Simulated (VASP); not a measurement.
```
ZrC
1.0
    0.00000     2.29879     2.33692
    2.37258     0.00000     2.33692
    2.37258     2.29879     0.00000
Zr C
1 1
Cartesian
  0.00000   0.00000   0.00000
  2.46611   2.29879   2.33692
```

Method: PBE GGA, VASP's PBE PAW potentials (set 64) (plane waves; VASP). Numerical set-up: 520 eV cut-off, 12×12×12 Γ-centred mesh, first-order Methfessel-Paxton smearing of 0.10 eV, potentials Zr_sv C.

**Question.** Which forces act on the atoms, in eV/Å?

**Answer.** 
| atom | Fx | Fy | Fz |
|---|---|---|---|
| Zr1 | 0.535 | 0.000 | 0.000 |
| C2 | -0.535 | 0.000 | 0.000 |

**Question.** Give the stress tensor in GPa (positive for a compressed cell).

**Answer.** 
```
 2.11   0.00   0.00
 0.00  12.23   0.00
 0.00   0.00   5.64
```
The pressure is its mean diagonal, 6.66 GPa.

The compound is ZrC in the rock salt structure. The cell was not relaxed at this level, atoms are displaced from their ideal sites.
